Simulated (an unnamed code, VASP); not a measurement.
# Cross-check of Hf2CO2 between VASP and the unnamed code, part 2 of 2

Wanted: the spread between two codes on one cell, functional and k mesh. Of the first pair: The structure shown is the start of the unnamed-code relaxation below; VASP solves that cell, so the two are compared at the walk's first step.

VASP 6.6.1 and the unnamed code.

So far: The starting structure; the unnamed code: relaxation, PBEsol with D3(BJ); VASP: single point, PBEsol with D3(BJ), start cell, pair 1.

## Step 4: Comparison

Known differences besides the potentials themselves: the unnamed code cuts the interaction across the vacuum, VASP repeats the sheet with a dipole correction (LDIPOL); the data sets hold 68 valence electrons in the unnamed code (on its default PAW (the set named soft_2) files) and 36 in VASP; the cutoff is 420 eV in the unnamed code and 520 eV in VASP; the unnamed code makes its cores anew for this functional, VASP keeps those of its PBE data sets. Total energies have different zeros and are not compared.

Forces (eV/Å; atoms numbered as in POSCAR):

| atom | unnamed code x, y, z | VASP x, y, z |
| --- | --- | --- |
| C1 | 0.000, 0.000, 0.000 | 0.000, 0.000, 0.000 |
| Hf2 | 0.000, 0.000, 1.844 | 0.000, 0.000, 1.938 |
| Hf3 | 0.000, 0.000, -1.844 | 0.000, 0.000, -1.938 |
| O4 | 0.000, 0.000, -0.437 | 0.000, 0.000, -0.602 |
| O5 | 0.000, 0.000, 0.437 | 0.000, 0.000, 0.602 |

The forces differ by 69 meV/Å r.m.s., which is 9.3 % of the r.m.s. force of 0.741 eV/Å (both taken over all components). Where the cell holds vacuum, a pressure given here is an average over it and none of the material.

## Step 5: Other set-ups

Further runs change the set-up of one program: the unnamed code's method, potentials or start, or VASP's data sets, cutoff or form of LDA. The table gives that difference for each run.

| run | r.m.s. force difference (meV/Å) |
| --- | --- |
| as above | 69 |
| VASP with the data sets C, Hf_sv and O | 44 |

## Step 6: unnamed code: relaxation, PBEsol with D3(BJ)

This run makes the geometry at which the two programs are then compared.

The structure compared here is the end of the unnamed-code relaxation.

This is the run of step 2 again, met here at its other cell.

## Step 7: VASP: single point, PBEsol with D3(BJ), relaxed cell, pair 2

The same cell, functional, mesh and smearing now go to VASP, with its own data sets.

Input file INCAR:

```
SYSTEM = Hf2CO2
PREC = Accurate
ENCUT = 520
EDIFF = 1E-06
NELM = 120
ISMEAR = -1
SIGMA = 0.02
LREAL = .FALSE.
ALGO = Normal
GGA = PS
IVDW = 12
NBANDS = 24
LASPH = .TRUE.
LORBIT = 11
LWAVE = .FALSE.
LCHARG = .FALSE.
ISIF = 2
LDIPOL = .TRUE.
IDIPOL = 3
DIPOL = 0.5 0.5 0.5
LVHAR = .TRUE.
GGA_COMPAT = .FALSE.
EFERMI = MIDGAP
NELMDL = -8
KPAR = 2
```

Input file POSCAR:

```
Hf2CO2
1.0
    3.2303844149      0.0000000000      0.0000000000
   -1.6151922075      2.7975949673      0.0000000000
    0.0000000000      0.0000000000     36.2000000000
C Hf O
1 2 2
Direct
    0.0000000000      0.0000000000      0.5000000000
    0.3333333333      0.6666666667      0.5377526609
    0.6666666667      0.3333333333      0.4622473391
    0.6666666667      0.3333333333      0.5635130915
    0.3333333333      0.6666666667      0.4364869085
```

Input file KPOINTS:

```
Automatic mesh
0
Gamma
9 9 1
0 0 0
```

The projector-augmented-wave data sets are C, Hf_pv and O (PBE family, release 64).

Run with:

```sh
$ mpirun -np 2 vasp_std
```

Numbers of over 12 decimals in the logs are rounded to 6 here.

The program printed:

```text
[banner, memory and clock lines left out]
running    2 mpi-ranks, on    1 nodes
[...]
[... a notice as in an earlier step ...]

 LDA part: xc-table for (Slater+PW92), standard interpolation
 POSCAR, INCAR and KPOINTS ok, starting setup
[...]
entering main loop
       N       E                     dE             d eps       ncg     rms          rms(c)
DAV:   1     0.258124616604E+03    0.25812E+03   -0.17147E+04   736   0.115E+03
DAV:   2    -0.245375136270E+02   -0.28266E+03   -0.27548E+03   848   0.263E+02
DAV:   3    -0.604081604327E+02   -0.35871E+02   -0.35621E+02   720   0.926E+01
DAV:   4    -0.612972458454E+02   -0.88909E+00   -0.88647E+00   776   0.163E+01
[...]
DAV:  26    -0.529697205834E+02   -0.26281E-05   -0.11847E-07   512   0.141E-03    0.104E-03
DAV:  27    -0.529697218881E+02   -0.13047E-05   -0.27199E-08   464   0.648E-04    0.107E-04
DAV:  28    -0.529697227457E+02   -0.85761E-06   -0.24600E-08   448   0.454E-04
   1 F= -.53801982E+02 E0= -.53801982E+02  d E =-.347165E-11
```

Hardware: 2 MPI ranks of Intel Xeon Platinum 8488C (Sapphire Rapids), shared host.

From OUTCAR (step 7):

```text
 Edisp (eV)   -0.83226

  Total      -0.76409    -0.76409    -0.57027     0.00000     0.00000    -0.00000
  in kB      -3.74204    -3.74204    -2.79281     0.00000     0.00000    -0.00000
  external pressure =       -3.43 kB  Pullay stress =        0.00 kB

 POSITION                                       TOTAL-FORCE (eV/Angst)
 -----------------------------------------------------------------------------------
      0.00000      0.00000     18.10000        -0.000000      0.000000     -0.000000
     -0.00000      1.86506     19.46665        -0.000000      0.000000      0.091279
      1.61519      0.93253     16.73335        -0.000000     -0.000000     -0.091279
      1.61519      0.93253     20.39917         0.000000      0.000000     -0.165143
     -0.00000      1.86506     15.80083         0.000000     -0.000000      0.165143
 -----------------------------------------------------------------------------------
    total drift:                                0.000000     -0.000000      0.000000

  FREE ENERGIE OF THE ION-ELECTRON SYSTEM (eV)
  ---------------------------------------------------
  free  energy   TOTEN  =       -53.8019817834 eV

  energy  without entropy=      -53.8019817834  energy(sigma->0) =      -53.80198178

[... 1 part as in an earlier step ...]

[... 2 further parts left out ...]
[key lines of the parts left out:]
E-fermi :  -3.0338
```

## Step 8: Comparison

What differs besides the data sets and the points named for the pairs above, as far as they apply: the data sets hold 68 valence electrons in the unnamed code (on its default PAW (the set named soft_2) files) and 36 in VASP. Total energies have different zeros and are not compared.

Compared:

| quantity | unnamed code | VASP | difference |
| --- | --- | --- | --- |
| gap on the k mesh (eV) | 0.924 | 0.963 | -0.039 |

Forces (eV/Å; atoms numbered as in POSCAR):

| atom | unnamed code x, y, z | VASP x, y, z |
| --- | --- | --- |
| C1 | 0.000, 0.000, 0.000 | 0.000, 0.000, 0.000 |
| Hf2 | 0.000, 0.000, 0.000 | 0.000, 0.000, 0.091 |
| Hf3 | 0.000, 0.000, 0.000 | 0.000, 0.000, -0.091 |
| O4 | 0.000, 0.000, 0.000 | 0.000, 0.000, -0.165 |
| O5 | 0.000, 0.000, 0.000 | 0.000, 0.000, 0.165 |

The forces differ by 69 meV/Å r.m.s., where the r.m.s. force is 0.000 eV/Å in the unnamed code and 0.069 eV/Å in VASP: the atoms lie near their places of rest in the unnamed code, so a percentage would say little (all taken over all components). A gap on the mesh is an upper bound, since the band edges may lie between its points; neither run holds spin-orbit coupling, which can move the band edges of a compound of Hf. Where the cell holds vacuum, a pressure given here is an average over it and none of the material.

## Step 9: Outcome

- r.m.s. force difference (single point, PBEsol with D3(BJ), start cell, pair 1): 9.3 % of the r.m.s. force
- r.m.s. force difference (single point, PBEsol with D3(BJ), relaxed cell, pair 2): 69 meV/Å

In words: The r.m.s. force difference is 69 meV/Å (single point, PBEsol with D3(BJ), relaxed cell, pair 2), beyond the 12 meV/Å picked in this series as the mark of a large difference. The data sets hold unlike numbers of valence electrons (68 in the unnamed code and 36 in VASP), so part of the differences may come from the potentials. Single point, PBEsol with D3(BJ), start cell, pair 1, VASP with the data sets C, Hf_sv and O: r.m.s. force difference goes from 69 to 44 meV/Å. What causes the difference of the single point, PBEsol with D3(BJ), relaxed cell, pair 2 pair stays open here. How closely two codes agree says nothing of how well the functional describes the real material.

[Lines on the potential files, build, host, timing and source positions are cut from VASP's logs without a mark.]

[Logs are printed without paths, hosts, clocks, repeated set-up lines and the standing remarks that a program may print on its own settings, such as how far it seeks lower states.]

[Hosts, paths, dates, database ids (printed as entryN), source tags and the programs' standing remarks are cut or masked in the printed files.]

[VASP runs that did not converge can be left out without a line of their own.]
